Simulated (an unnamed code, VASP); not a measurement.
# Ti2CO2 (Ti2CO2 MXene bilayer, AB): VASP beside the unnamed code

Wanted: the spread between two codes on one cell, functional and k mesh. The cell is taken from a series of runs on this material, whose earlier steps may have relaxed, scaled, displaced or heated it; both programs get it as it stands.

Main program and level: unnamed code; plane waves, with VASP 6.6.1 beside it; r2SCAN with D4.

### Step 1. The starting structure

The cell holds 10 atoms: 4 O, 4 Ti and 2 C. Cell: a = 3.013 Å, b = 3.013 Å, c = 29.872 Å, α = 90.0°, β = 90.0°, γ = 120.0°. Vacuum lies along c.

Coordinates:

```xyz
10
Lattice="3.0133 0.0000 0.0000 -1.5066 2.6096 0.0000 0.0000 0.0000 29.8721" Properties=species:S:1:pos:R:3
O     0.0000    1.7397    9.0000
O     1.5066    0.8699   13.3966
O     1.5066    0.8699   16.4754
O     1.5066    2.6096   20.8721
Ti    1.5066    0.8699    9.8951
Ti    0.0000    1.7397   12.5027
Ti    1.5066    2.6096   17.3694
Ti    1.5066    0.8699   19.9770
C     1.5066    2.6096   11.1991
C     0.0000    1.7397   18.6730
```

### Step 2. VASP: single point, r2SCAN with D4

A single point takes one fixed geometry, so differences don't come from the geometry; what else differs is listed under the comparison.

Lines of VASP's logs that name or quote its potential files are left out.

INCAR reads:

```
SYSTEM = Ti2CO2
PREC = Accurate
ENCUT = 580
EDIFF = 1E-06
NELM = 300
ISMEAR = -1
SIGMA = 0.05
LREAL = .FALSE.
ALGO = Normal
METAGGA = R2SCAN
IVDW = 13
VDW_S6 = 1
VDW_S8 = 0.6018749
VDW_A1 = 0.51559235
VDW_A2 = 5.77342911
LASPH = .TRUE.
NBANDS = 50
LORBIT = 11
LWAVE = .FALSE.
LCHARG = .FALSE.
ISIF = 2
LDIPOL = .TRUE.
IDIPOL = 3
DIPOL = 0.5 0.5 0.5
LVHAR = .TRUE.
GGA_COMPAT = .FALSE.
EFERMI = MIDGAP
NELMDL = -8
LMIXTAU = .TRUE.
KPAR = 2
AMIX = 0.1
BMIX = 1E-04
```

POSCAR reads:

```
Ti2CO2
1.0
    3.0132878788      0.0000000000      0.0000000000
   -1.5066439394      2.6095838519      0.0000000000
    0.0000000000      0.0000000000     29.8720784588
O Ti C
4 4 2
Direct
    0.3333333333      0.6666666666      0.3012846934
    0.6666666666      0.3333333333      0.4484668597
    0.6666666666      0.3333333333      0.5515331403
    0.9999999999      1.0000000000      0.6987153066
    0.6666666666      0.3333333333      0.3312483649
    0.3333333333      0.6666666666      0.4185405893
    0.9999999999      1.0000000000      0.5814594107
    0.6666666666      0.3333333333      0.6687516351
    0.9999999999      1.0000000000      0.3749002607
    0.3333333333      0.6666666666      0.6250997393
```

KPOINTS reads:

```
Automatic mesh
0
Gamma
18 18 1
0 0 0
```

The projector-augmented-wave data sets are O, Ti_sv and C (PBE family, release 64).

Started as:

```console
> mpirun -np 2 vasp_std
```

Numbers of over 12 decimals in the logs are rounded to 6 here.

Log:

```text
[banner, memory and clock lines left out]
running    2 mpi-ranks, on    1 nodes
 distrk:  each k-point on    1 cores,    2 groups
 distr:  one band on    1 cores,    1 groups

 POSCAR found type information on POSCAR O TiC
 POSCAR found :  3 types and      10 ions
|                                                                             |
|               ----> ADVICE to this user running VASP <----                  |
|                                                                             |
|     You enforced a specific xc type in the INCAR file but a different       |
|     [... a line on the potential file left out ...]
|     I HOPE YOU KNOW WHAT YOU ARE DOING!                                     |
|                                                                             |

 LDA part: xc-table for (None), standard interpolation
 POSCAR, INCAR and KPOINTS ok, starting setup
 FFT: planning ... GRIDC
 FFT: planning ... GRID_SOFT
 FFT: planning ... GRID
 WAVECAR not read
 entering main loop
       N       E                     dE             d eps       ncg     rms          rms(c)
DAV:   1     0.119357983340E+04    0.11936E+04   -0.43667E+04  4020   0.179E+03
DAV:   2     0.539945581661E+02   -0.11396E+04   -0.10994E+04  4146   0.547E+02
DAV:   3    -0.145635533472E+03   -0.19963E+03   -0.19395E+03  5396   0.213E+02
DAV:   4    -0.167187761477E+03   -0.21552E+02   -0.21517E+02  6200   0.635E+01
DAV:   5    -0.168521063351E+03   -0.13333E+01   -0.13330E+01  5560   0.156E+01
DAV:   6    -0.168566303164E+03   -0.45240E-01   -0.45238E-01  5726   0.284E+00
DAV:   7    -0.168567590198E+03   -0.12870E-02   -0.12870E-02  5592   0.488E-01
DAV:   8    -0.168567627932E+03   -0.37734E-04   -0.37734E-04  5784   0.833E-02    0.417E+01
DAV:   9    -0.135685798670E+03    0.32882E+02   -0.12656E+01  4880   0.312E+01    0.328E+01
DAV:  10    -0.117875037762E+03    0.17811E+02   -0.11666E+02  4696   0.825E+01    0.138E+01
DAV:  11    -0.125526184817E+03   -0.76511E+01   -0.93846E+01  4652   0.691E+01    0.214E+01
DAV:  12    -0.123728402657E+03    0.17978E+01   -0.36662E+00  4568   0.149E+01    0.150E+01
DAV:  13    -0.118571959583E+03    0.51564E+01   -0.10864E+01  4766   0.226E+01    0.343E+00
DAV:  14    -0.118360028255E+03    0.21193E+00   -0.89394E-01  5280   0.504E+00    0.276E+00
[...]
DAV:  23    -0.118171924924E+03    0.43725E-02   -0.10255E-02  4878   0.736E-01    0.185E-01
DAV:  24    -0.118171440365E+03    0.48456E-03   -0.10062E-03  5530   0.185E-01    0.108E-01
DAV:  25    -0.118171285987E+03    0.15438E-03   -0.17900E-04  5904   0.613E-02    0.754E-02
DAV:  26    -0.118171139648E+03    0.14634E-03   -0.21047E-04  5420   0.836E-02    0.383E-02
DAV:  27    -0.118171149089E+03   -0.94416E-05   -0.42123E-05  4738   0.461E-02    0.208E-02
DAV:  28    -0.118171142653E+03    0.64364E-05   -0.59074E-06  3870   0.204E-02    0.135E-02
DAV:  29    -0.118171137350E+03    0.53024E-05   -0.46176E-06  3974   0.177E-02    0.120E-02
DAV:  30    -0.118171137251E+03    0.99155E-07   -0.44626E-06  3538   0.183E-02
   1 F= -.11887364E+03 E0= -.11887357E+03  d E =-.155856E-03
```

From OUTCAR (step 2):

```text
ion  position               nearest neighbor table
   1  0.333  0.667  0.301-   5 1.96   5 1.96   5 1.96
   2  0.667  0.333  0.448-   6 1.96   6 1.96   6 1.96
   3  0.667  0.333  0.552-   7 1.96   7 1.96   7 1.96
   4  1.000  0.000  0.699-   8 1.96   8 1.96   8 1.96
   5  0.667  0.333  0.331-   1 1.96   1 1.96   1 1.96   9 2.17   9 2.17   9 2.17
   6  0.333  0.667  0.419-   2 1.96   2 1.96   2 1.96   9 2.17   9 2.17   9 2.17
   7  1.000  0.000  0.581-   3 1.96   3 1.96   3 1.96  10 2.17  10 2.17  10 2.17
   8  0.667  0.333  0.669-   4 1.96   4 1.96   4 1.96  10 2.17  10 2.17  10 2.17
   9  1.000  0.000  0.375-   6 2.17   6 2.17   6 2.17   5 2.17   5 2.17   5 2.17
  10  0.333  0.667  0.625-   7 2.17   7 2.17   7 2.17   8 2.17   8 2.17   8 2.17

  LATTYP: Found a hexagonal cell.
 ALAT       =     3.0132878788
 C/A-ratio  =     9.9134499126

 Subroutine GETGRP returns: Found 12 space group operations
 (whereof  6 operations were pure point group operations)

The static configuration has the point symmetry C_3v.
 The point group associated with its full space group is D_3d.

 Found     37 irreducible k-points:

   k-points           NKPTS =     37   k-points in BZ     NKDIM =     37   number of bands    NBANDS=     50

   dimension x,y,z NGX =    24 NGY =   24 NGZ =  240
   dimension x,y,z NGXF=    48 NGYF=   48 NGZF=  480

   ENCUT  =  580.0 eV  42.63 Ry    6.53 a.u.   5.92  5.92 58.66*2*pi/ulx,y,z

   NELECT =      80.0000    total number of electrons

 k-points in reciprocal lattice and weights: Automatic mesh
   0.00000000  0.00000000  0.00000000       0.003
   0.05555556  0.00000000  0.00000000       0.019
   0.11111111  0.00000000  0.00000000       0.019
   0.16666667 -0.00000000  0.00000000       0.019
   0.22222222  0.00000000  0.00000000       0.019
   0.27777778  0.00000000  0.00000000       0.019
   0.33333333 -0.00000000  0.00000000       0.019
   0.38888889 -0.00000000  0.00000000       0.019
   0.44444444  0.00000000  0.00000000       0.019
[...]
0.33333333  0.27777778  0.00000000       0.037
   0.33333333  0.33333333  0.00000000       0.006

 dipolmoment           0.000000      0.000000     -0.000000 electrons x Angstroem

 average (electrostatic) potential at core
       1 -79.4390       2 -79.4515       3 -79.4515       4 -79.4390       5 -86.2326
       6 -86.2311       7 -86.2311       8 -86.2326       9 -55.4551      10 -55.4551

 E-fermi :   0.2602

 k-point     1 :       0.0000    0.0000    0.0000
  band No.  band energies     occupation
    ...
     36      -1.0476      2.00000
     37       0.0182      1.98432
     38       0.0182      1.98431
     39       0.0275      1.98115
     40       0.0275      1.98115
     41       0.8957      0.00001
     42       0.8957      0.00001
     43       0.8965      0.00001
     44       0.8965      0.00001
     45       1.7447      0.00000
    ...

 k-point     2 :       0.0556    0.0000    0.0000
  band No.  band energies     occupation
    ...
     36      -0.9984      2.00000
     37      -0.3759      1.99999
     38      -0.3669      1.99999
     39      -0.2290      1.99989
     40      -0.2211      1.99987
     41       1.0633      0.00000
     42       1.0648      0.00000
     43       1.1514      0.00000
     44       1.1547      0.00000
     45       1.5937      0.00000
    ...

 k-point     3 :       0.1111    0.0000    0.0000
  band No.  band energies     occupation
    ...
     36      -1.1297      2.00000
     37      -1.0643      2.00000
     38      -0.9131      2.00000
     39      -0.6430      2.00000
     40      -0.6364      2.00000
     41       1.0597      0.00000
     42       1.0745      0.00000
     43       1.5200      0.00000
     44       1.5242      0.00000
     45       1.6900      0.00000
    ...

  DFT-D4 for vdW energy calculation

  Edisp (eV):   -0.70251

  Total       0.80957     0.80957     0.35038     0.00000     0.00000     0.00000
  in kB       5.52189     5.52189     2.38986     0.00000     0.00000     0.00000
  external pressure =        4.48 kB  Pullay stress =        0.00 kB

  energy-cutoff  :      580.00
  volume of cell :      234.90
      direct lattice vectors                 reciprocal lattice vectors
     3.013287879  0.000000000  0.000000000     0.331863413  0.191601431  0.000000000
    -1.506643939  2.609583852  0.000000000     0.000000000  0.383202862  0.000000000
     0.000000000  0.000000000 29.872078459     0.000000000  0.000000000  0.033476077

 POSITION                                       TOTAL-FORCE (eV/Angst)
 -----------------------------------------------------------------------------------
     -0.00000      1.73972      9.00000        -0.000000      0.000000     -0.092295
      1.50664      0.86986     13.39664         0.000000     -0.000000      0.091207
      1.50664      0.86986     16.47544        -0.000000      0.000000     -0.091207
      3.01329      0.00000     20.87208         0.000000     -0.000000      0.092295
      1.50664      0.86986      9.89508         0.000000     -0.000000      0.052944
     -0.00000      1.73972     12.50268        -0.000000      0.000000     -0.055078
      3.01329      0.00000     17.36940         0.000000      0.000000      0.055078
      1.50664      0.86986     19.97700        -0.000000      0.000000     -0.052944
      3.01329      0.00000     11.19905        -0.000000     -0.000000      0.000815
     -0.00000      1.73972     18.67303         0.000000      0.000000     -0.000815
 -----------------------------------------------------------------------------------
    total drift:                                0.000002      0.000001      0.000000

  FREE ENERGIE OF THE ION-ELECTRON SYSTEM (eV)
  ---------------------------------------------------
  free  energy   TOTEN  =      -118.8736432436 eV

  energy  without entropy=     -118.8734873881  energy(sigma->0) =     -118.87356532

 vacuum level on the upper side and lower side of the slab         5.984         5.984

 total charge
# of ion       s       p       d       tot
------------------------------------------
    1        1.579   3.495   0.000   5.074
    2        1.580   3.494   0.000   5.074
    3        1.580   3.494   0.000   5.074
    4        1.579   3.495   0.000   5.074
    5        2.206   6.279   1.802  10.286
    6        2.206   6.279   1.803  10.288
    7        2.206   6.279   1.803  10.288
    8        2.206   6.279   1.802  10.286
    9        0.899   1.557   0.000   2.455
   10        0.899   1.557   0.000   2.455
--------------------------------------------------
tot         16.940  42.205   7.209  66.354

[... 3 further parts left out ...]
```

This run has no spin polarisation, so a moment on Ti, if there is one, isn't seen.

[end of part 1 of 2]

[Lines on the potential files, build, host, timing and source positions are cut from VASP's logs without a mark.]

[Logs are printed without paths, hosts, clocks, repeated set-up lines and the standing remarks that a program may print on its own settings, such as how far it seeks lower states.]

[Hosts, paths, dates, database ids (printed as entryN), source tags and the programs' standing remarks are cut or masked in the printed files.]

[VASP runs that did not converge can be left out without a line of their own.]
